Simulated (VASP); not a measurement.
All values below come from HSE06 screened hybrid, VASP's PBE PAW potentials (set 64) (plane waves; VASP).

VASP ran on this input.

### INCAR
```
# general
SYSTEM    =  Ga36N35
PREC      =  Normal
ENCUT     =  400   # plane-wave cut-off (eV)
LREAL     =  Auto   # projection in real space or not
LASPH     =  .TRUE.
ISYM      =  0
NELECT    =  285.0

# electronic loop
EDIFF     =  1E-5   # SCF stop (eV)
NELM      =  50   # most electronic steps
NELMIN    =  4
ALGO      =  Normal
LMAXMIX   =  4   # l cut-off of mixed one-centre charges

# smearing
ISMEAR    =  0   # Gaussian
SIGMA     =  0.05   # width (eV)

# functional
GGA       =  PE   # PBE
LHFCALC   =  .TRUE.
AEXX      =  0.25
HFSCREEN  =  0.2   # 1/Angstrom
PRECFOCK  =  Fast

# spin
ISPIN     =  2   # spin-polarised
MAGMOM    =  71*0.0141
NUPDOWN   =  1

# ions
ISIF      =  0

# output
LWAVE     =  .FALSE.
LCHARG    =  .FALSE.
LORBIT    =  10
```

POSCAR:
```
Ga36N35
1
    4.8683178927    -8.4321738171     0.0000000000
    4.8683178927     8.4321738171     0.0000000000
    0.0000000000     0.0000000000    10.5562839806
Ga N
36 35
Direct
  0.2229086876   0.1110287900   0.2485339284
  0.1111271353   0.2220590673   0.9998306879
  0.2214835270   0.1111032791   0.7493525246
  0.1106051959   0.2222164157   0.5000514389
  0.2238956397   0.4444725409   0.2493672022
  0.1111207689   0.5553041032   0.0004448473
  0.2208408434   0.4438967046   0.7507885460
  0.1116415277   0.5566877467   0.5005281365
  0.2223583463   0.7774345626   0.2489917367
  0.1109517616   0.8889761650   0.9997166967
  0.2222703990   0.7779625146   0.7503095778
  0.1115202118   0.8884474788   0.5000770663
  0.5551190867   0.1107080189   0.2488556121
  0.4441557799   0.2212651332   0.9981714233
  0.5560855336   0.1110281162   0.7493708767
  0.4480893010   0.2303052720   0.5006467386
  0.5552784921   0.4406499179   0.2520809158
  0.4445790599   0.5551540947   0.9994626895
  0.5554267148   0.4445817589   0.7511423090
  0.4483072957   0.5523603720   0.5042384048
  0.5552030527   0.7754176811   0.2492122689
  0.4447128663   0.8888693277   0.0000647104
  0.5560759731   0.7789659116   0.7508041420
  0.4433185095   0.8883960524   0.5003062505
  0.8887656854   0.1106025179   0.2490382520
  0.7776805692   0.2220335094   0.9996808477
  0.8887777368   0.1109058451   0.7503188326
  0.7778491988   0.2221526180   0.4999986121
  0.8885126307   0.4444437747   0.2492281986
  0.7779719074   0.5551999724   0.9991610996
  0.8893215540   0.4437414122   0.7502316339
  0.7705284457   0.5524424988   0.5031324258
  0.8879966616   0.7759117176   0.2488928790
  0.7778764971   0.8886987494   0.0001358062
  0.8892525697   0.7785927059   0.7502776668
  0.7777208114   0.8890235095   0.5003294709
  0.2246986535   0.1135595734   0.4380898234
  0.1111600605   0.2219466006   0.1884479686
  0.2216573069   0.1108017567   0.9370813455
  0.1106285527   0.2222794749   0.6877626948
  0.2253353017   0.4451764732   0.4388539687
  0.1113512583   0.5547073401   0.1890568502
  0.2218495772   0.4441434346   0.9384686178
  0.1111356296   0.5558033762   0.6880724625
  0.2220647773   0.7778077240   0.4375756694
  0.1105838041   0.8883655299   0.1884908620
  0.2222418867   0.7776714934   0.9385097820
  0.1111339428   0.8889373674   0.6876051903
  0.5550505424   0.1134357129   0.4383787083
  0.4424082994   0.2174904463   0.1845733029
  0.5558678864   0.1105669142   0.9371094553
  0.4443548493   0.2221939412   0.6887342222
  0.4444719182   0.5548058891   0.1868041636
  0.5556709082   0.4439198699   0.9385135377
  0.4435965033   0.5561703310   0.6918319450
  0.5549705230   0.7748775073   0.4385794187
  0.4450806283   0.8879847254   0.1887815184
  0.5557954947   0.7778578258   0.9385193077
  0.4443372253   0.8889464706   0.6877959330
  0.8887190646   0.1110504503   0.4376478913
  0.7776976754   0.2218686978   0.1883517046
  0.8888147907   0.1108258755   0.9384427605
  0.7780479712   0.2220372209   0.6876895668
  0.8864191230   0.4450201093   0.4387870406
  0.7797214279   0.5556965314   0.1860290013
  0.8893538314   0.4440471334   0.9379409123
  0.7785275101   0.5556950113   0.6906353789
  0.8864015721   0.7750143773   0.4382862770
  0.7777348582   0.8881974946   0.1886173358
  0.8889634279   0.7778443047   0.9379004544
  0.7778092405   0.8889681593   0.6880144727
```

KPOINTS:
```
Regular mesh
0
Gamma
  1 1 1
```

POTCAR, in this order: Ga N (PBE.64 set). Program: vasp_gam. Read from the step before: WAVECAR.

The run wrote:

### OSZICAR
```
       N       E                     dE             d eps       ncg     rms          rms(c)
DAV:   1    -0.504530546645E+03   -0.50453E+03   -0.22197E+01   729   0.124E+01    0.937E+00
DAV:   2    -0.504689847040E+03   -0.15930E+00   -0.73213E-01   855   0.144E+00    0.642E+00
DAV:   3    -0.504641291355E+03    0.48556E-01   -0.21031E-02   828   0.360E-01    0.373E+00
DAV:   4    -0.504621020531E+03    0.20271E-01   -0.15905E-02   810   0.232E-01    0.210E+00
DAV:   5    -0.504614986674E+03    0.60339E-02   -0.41247E-03   837   0.121E-01    0.117E+00
DAV:   6    -0.504612771904E+03    0.22148E-02   -0.87576E-04   819   0.687E-02    0.648E-01
DAV:   7    -0.504612023310E+03    0.74859E-03   -0.36581E-04   837   0.469E-02    0.358E-01
DAV:   8    -0.504611783398E+03    0.23991E-03   -0.10946E-04   810   0.254E-02    0.199E-01
DAV:   9    -0.504611707448E+03    0.75951E-04   -0.36450E-05   666   0.139E-02    0.109E-01
DAV:  10    -0.504611686332E+03    0.21116E-04   -0.14509E-05   405   0.891E-03    0.596E-02
DAV:  11    -0.504611682053E+03    0.42785E-05   -0.61937E-06   468   0.483E-03
   1 F= -.50461168E+03 E0= -.50461168E+03  d E =-.133570E-10  mag=     1.0000
```

File OUTCAR:
```
------------------------ aborting loop because EDIFF is reached ----------------------------------------
  volume of cell :      866.68
      direct lattice vectors                 reciprocal lattice vectors
     4.868317893 -8.432173817  0.000000000     0.102704879 -0.059296690  0.000000000
     4.868317893  8.432173817  0.000000000     0.102704879  0.059296690  0.000000000
     0.000000000  0.000000000 10.556283981     0.000000000  0.000000000  0.094730305
  FREE ENERGIE OF THE ION-ELECTRON SYSTEM (eV)
  ---------------------------------------------------
  free  energy   TOTEN  =      -504.6116820534 eV

  energy  without entropy=     -504.6116820534  energy(sigma->0) =     -504.61168205

  exchange ACFDT corr.  =         0.00000000  see jH, gK, PRB 81, 115126

 total charge

# of ion       s       p       d       tot
------------------------------------------
    1        1.032   1.399   0.384   2.814
    2        1.030   1.396   0.383   2.809
    3        1.030   1.402   0.385   2.816
    4        1.031   1.394   0.382   2.807
    5        1.031   1.394   0.382   2.807
    6        1.031   1.395   0.382   2.807
    7        1.031   1.406   0.386   2.823
    8        1.027   1.369   0.367   2.764
    9        1.033   1.396   0.383   2.811
   10        1.030   1.393   0.381   2.805
   11        1.031   1.392   0.381   2.804
   12        1.027   1.370   0.367   2.765
   13        1.031   1.397   0.384   2.812
   14        1.032   1.414   0.391   2.837
   15        1.030   1.403   0.385   2.817
   16        1.040   1.234   0.287   2.560
   17        1.105   1.224   0.257   2.586
   18        1.029   1.402   0.386   2.818
   19        1.035   1.398   0.386   2.818
   20        1.050   1.236   0.283   2.568
   21        1.031   1.396   0.383   2.810
   22        1.030   1.394   0.381   2.805
   23        1.030   1.404   0.386   2.820
   24        1.027   1.370   0.367   2.765
   25        1.032   1.399   0.384   2.815
   26        1.030   1.396   0.382   2.808
   27        1.032   1.398   0.383   2.813
   28        1.031   1.395   0.383   2.809
   29        1.031   1.395   0.383   2.808
   30        1.030   1.407   0.388   2.826
   31        1.030   1.405   0.386   2.822
   32        1.046   1.236   0.285   2.567
   33        1.031   1.398   0.384   2.813
   34        1.030   1.397   0.383   2.811
   35        1.030   1.403   0.385   2.819
   36        1.031   1.393   0.382   2.805
   37        1.249   2.420   0.000   3.668
   38        1.247   2.446   0.000   3.694
   39        1.246   2.449   0.000   3.694
   40        1.248   2.447   0.000   3.695
   41        1.249   2.418   0.000   3.667
   42        1.247   2.446   0.000   3.693
   43        1.246   2.449   0.000   3.695
   44        1.248   2.447   0.000   3.695
   45        1.246   2.448   0.000   3.695
   46        1.247   2.445   0.000   3.693
   47        1.248   2.445   0.000   3.692
   48        1.248   2.446   0.000   3.694
   49        1.249   2.420   0.000   3.668
   50        1.252   2.444   0.000   3.696
   51        1.246   2.449   0.000   3.695
   52        1.249   2.441   0.000   3.690
   53        1.251   2.439   0.000   3.690
   54        1.248   2.451   0.000   3.698
   55        1.250   2.445   0.000   3.695
   56        1.249   2.419   0.000   3.668
   57        1.247   2.445   0.000   3.693
   58        1.246   2.449   0.000   3.695
   59        1.248   2.447   0.000   3.695
   60        1.247   2.445   0.000   3.692
   61        1.248   2.446   0.000   3.693
   62        1.247   2.447   0.000   3.694
   63        1.248   2.448   0.000   3.696
   64        1.249   2.418   0.000   3.667
   65        1.252   2.441   0.000   3.693
   66        1.246   2.449   0.000   3.695
   67        1.249   2.444   0.000   3.694
   68        1.249   2.419   0.000   3.669
   69        1.247   2.447   0.000   3.694
   70        1.246   2.449   0.000   3.695
   71        1.248   2.447   0.000   3.695
--------------------------------------------------
tot         80.898 135.057  13.346 229.302

 magnetization (x)

# of ion       s       p       d       tot
------------------------------------------
    1       -0.001  -0.000   0.000  -0.000
    2        0.000   0.000   0.000   0.001
    3        0.001   0.003   0.001   0.004
    4       -0.000  -0.000   0.000   0.000
    5       -0.001   0.000   0.000  -0.000
    6        0.001   0.000   0.000   0.002
    7        0.001   0.004   0.001   0.006
    8       -0.001  -0.001  -0.000  -0.001
    9        0.000   0.000  -0.000   0.000
   10        0.001   0.000   0.000   0.001
   11        0.000   0.000   0.000   0.000
   12       -0.001  -0.001  -0.000  -0.001
   13       -0.001  -0.000   0.000  -0.001
   14        0.003   0.009   0.002   0.013
...
```
(Selected blocks of OUTCAR.)

The cell is charged, with a uniform compensating background. The supercell is sampled at Γ alone, which is coarse: total energies, pressure and levels can be off, energies of defects by several tenths of an eV.

The cell is a supercell with a defect, built from GaN (wurtzite): vac_N, charge -2. The cell's shape comes from a PBE relaxation.
